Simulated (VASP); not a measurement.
Elastic constants (GPa) of a crystal from PBEsol GGA, VASP's PBE PAW potentials (set 64) run with VASP 6.6.1:

```csv
,xx,yy,zz,yz,xz,xy
xx,307.1,186.5,186.5,0.0,0.0,0.0
yy,186.5,307.1,186.5,0.0,0.0,0.0
zz,186.5,186.5,307.1,0.0,0.0,0.0
yz,0.0,0.0,0.0,83.7,0.0,0.0
xz,0.0,0.0,0.0,0.0,83.7,0.0
xy,0.0,0.0,0.0,0.0,0.0,83.7
```

Finite-difference elastic constants of metals are sensitive to mesh and smearing; shear constants can be off by tens of GPa.

### Question
Work out the Voigt, Reuss and Hill moduli, Young's modulus and Poisson's ratio.

### Answer
All eigenvalues are positive (smallest 83.7 GPa), so the crystal is stable. K_V = (C11+C22+C33+2(C12+C13+C23))/9 = (921.3 + 2×559.5)/9 = 226.7 GPa; G_V = (921.3 − 559.5 + 3×251.1)/15 = 74.3 GPa. From the compliances, K_R = 226.7 GPa and G_R = 72.5 GPa. Hill: K = 226.7 GPa, G = 73.4 GPa, E = 9KG/(3K+G) = 198.7 GPa, ν = (3K−2G)/(2(3K+G)) = 0.354. K/G = 3.09, above Pugh's 1.75; universal anisotropy A^U = 0.13.

### Question
With a density of 8.05 g/cm³, what are the mean sound speeds?

### Answer
v_l = √((K+4G/3)/ρ) = 6.35 km/s and v_t = √(G/ρ) = 3.02 km/s. The crystal is NiH (space group Fm-3m), cubic.

The structure comes from a computed database's NiH entry (Fm-3m); how it stands against other phases isn't given here. It was relaxed first. The run is not spin-polarised, so no magnetic state was tried. The electron count is odd and the run is not spin-polarised, which forces a metal.
